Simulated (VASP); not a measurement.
All values below come from optB88-vdW, VASP's PBE PAW potentials (set 64) (plane waves; VASP).

The input files of a VASP run:

### POSCAR
```
HfS2
1
    1.8191567187    -3.1508716467    -0.0000000000
    1.8191567187     3.1508716467     0.0000000000
    0.0000000000     0.0000000000     5.8555912403
Hf S
1 2
Direct
  0.0000000000   0.0000000000   0.0000000000
  0.3333330000   0.6666670000   0.2472756411
  0.6666670000   0.3333330000   0.7527243589
```

KPOINTS:
```
k-points along high-symmetry lines
10
Line-mode
Reciprocal
  0.000000   0.000000   0.000000 ! GAMMA
  0.500000   0.000000   0.000000 ! M

  0.500000   0.000000   0.000000 ! M
  0.333333   0.333333   0.000000 ! K

  0.333333   0.333333   0.000000 ! K
  0.000000   0.000000   0.000000 ! GAMMA

  0.000000   0.000000   0.000000 ! GAMMA
  0.000000   0.000000   0.500000 ! A

  0.000000   0.000000   0.500000 ! A
  0.500000   0.000000   0.500000 ! L

  0.500000   0.000000   0.500000 ! L
  0.333333   0.333333   0.500000 ! H

  0.333333   0.333333   0.500000 ! H
  0.000000   0.000000   0.500000 ! A

  0.500000   0.000000   0.500000 ! L
  0.500000   0.000000   0.000000 ! M

  0.333333   0.333333   0.500000 ! H
  0.333333   0.333333   0.000000 ! K
```

INCAR:
```
! general
SYSTEM   = HfS2
PREC     = Accurate
ENCUT    = 520   ! plane-wave cut-off (eV)
LREAL    = F   ! projection in real space or not
LASPH    = T   ! aspherical one-centre terms
ICHARG   = 11

! electronic loop
EDIFF    = 1E-7   ! SCF stop (eV)
NELM     = 100   ! most electronic steps
ALGO     = Normal   ! blocked Davidson
LMAXMIX  = 6   ! l cut-off of mixed one-centre charges

! smearing
ISMEAR   = 0   ! Gaussian
SIGMA    = 0.05

! functional
GGA      = BO
LUSE_VDW = T
AGGAC    = 0.0
PARAM1   = 0.1833333333
PARAM2   = 0.22

! output
LWAVE    = F
LCHARG   = F
LORBIT   = 11   ! lm-projected
```

POTCAR, in this order: Hf_pv S (PBE.64 set). Program: vasp_std. Read from the step before: CHGCAR.

Output of the run:

OUTCAR:
```
 ion  position               nearest neighbor table
   1  0.000  0.000  0.000-   2 2.55   3 2.55   3 2.55   2 2.55   3 2.55   2 2.55
   2  0.333  0.667  0.247-   1 2.55   1 2.55   1 2.55
   3  0.667  0.333  0.753-   1 2.55   1 2.55   1 2.55
  LATTYP: Found a hexagonal cell.
 ALAT       =     3.6383132495
 C/A-ratio  =     1.6094247083
 Subroutine PRICEL returns:
 Original cell was already a primitive cell.
 Subroutine GETGRP returns: Found 12 space group operations
The static configuration has the point symmetry D_3d.
The dynamic configuration has the point symmetry D_3d.
 Subroutine INISYM returns: Found 12 space group operations
   k-points           NKPTS =     90   k-points in BZ     NKDIM =     90   number of bands    NBANDS=     15
   number of dos      NEDOS =    301   number of ions     NIONS =      3
   total plane-waves  NPLWV =  37632
   dimension x,y,z NGX =    28 NGY =   28 NGZ =   48
   dimension x,y,z NGXF=    56 NGYF=   56 NGZF=   96
   ions per type =               1   2
   PREC   = accura    normal or accurate (medium, high low for compatibility)
   ISTART =      0    job   : 0-new  1-cont  2-samecut
   ICHARG =     11    charge: 1-file 2-atom 10-const
   ISPIN  =      1    spin polarized calculation?
   LNONCOLLINEAR =      F non collinear calculations
   LSORBIT =      F    spin-orbit coupling
...
```

File OSZICAR:
```
       N       E                     dE             d eps       ncg     rms          rms(c)
DAV:   1     0.951646916276E+02    0.95165E+02   -0.11259E+04  2748   0.130E+03
DAV:   2    -0.114699475049E+02   -0.10663E+03   -0.10450E+03  3625   0.256E+02
DAV:   3    -0.167606034066E+02   -0.52907E+01   -0.52162E+01  3647   0.495E+01
DAV:   4    -0.168448488343E+02   -0.84245E-01   -0.84209E-01  3653   0.692E+00
DAV:   5    -0.168466663509E+02   -0.18175E-02   -0.18171E-02  3838   0.916E-01
DAV:   6    -0.168467259173E+02   -0.59566E-04   -0.59563E-04  3715   0.159E-01
DAV:   7    -0.168467282913E+02   -0.23740E-05   -0.23733E-05  3851   0.256E-02
DAV:   8    -0.168467283941E+02   -0.10279E-06   -0.10280E-06  3376   0.494E-03
DAV:   9    -0.168467283983E+02   -0.42237E-08   -0.42225E-08  3224   0.930E-04
   1 F= -.16846728E+02 E0= -.16846728E+02  d E =-.335812E-13
```

File OUTCAR:
```
 val. band max:        3.2166525827   @ k =   0.0370   0.0370   0.0000

 cond. band min:       4.2201217362   @ k =   0.5000   0.0000   0.5000



 k-point     1 :       0.0000    0.0000    0.0000
  band No.  band energies     occupation
      1     -27.7280      2.00000
      2     -27.6319      2.00000
      3     -27.6319      2.00000
      4      -9.8970      2.00000
      5      -8.1976      2.00000
      6      -1.5715      2.00000
      7       0.4075      2.00000
      8       0.4075      2.00000
      9       3.0632      2.00000
     10       3.0632      2.00000
     11       3.2090      2.00000
     12       5.0947      0.00000
     13       5.0947      0.00000
     14       5.6967      0.00000
     15       8.4611      0.00000

 k-point     2 :       0.0556    0.0000    0.0000
  band No.  band energies     occupation
      1     -27.7270      2.00000
      2     -27.6375      2.00000
      3     -27.6332      2.00000
      4      -9.8615      2.00000
      5      -8.2037      2.00000
      6      -1.5267      2.00000
      7       0.3650      2.00000
      8       0.4267      2.00000
      9       2.8110      2.00000
     10       2.9658      2.00000
     11       3.2158      2.00000
     12       5.1266      0.00000
     13       5.2088      0.00000
     14       5.7481      0.00000
     15       8.2799      0.00000

 k-point     3 :       0.1111    0.0000    0.0000
  band No.  band energies     occupation
      1     -27.7239      2.00000
      2     -27.6536      2.00000
      3     -27.6368      2.00000
      4      -9.7575      2.00000
      5      -8.2213      2.00000
      6      -1.3950      2.00000
      7       0.2584      2.00000
      8       0.4805      2.00000
      9       2.2180      2.00000
     10       2.7345      2.00000
     11       3.1997      2.00000
     12       5.1049      0.00000
     13       5.4851      0.00000
     14       5.9117      0.00000
     15       8.1187      0.00000

...
```

The density is held fixed in this step, so its total energy and stress have no physical meaning. Unless said otherwise, spin-orbit coupling is left out, though it shifts the bands of the heavy elements here.

The compound is HfS2 in the 1T layered structure. It was relaxed first.
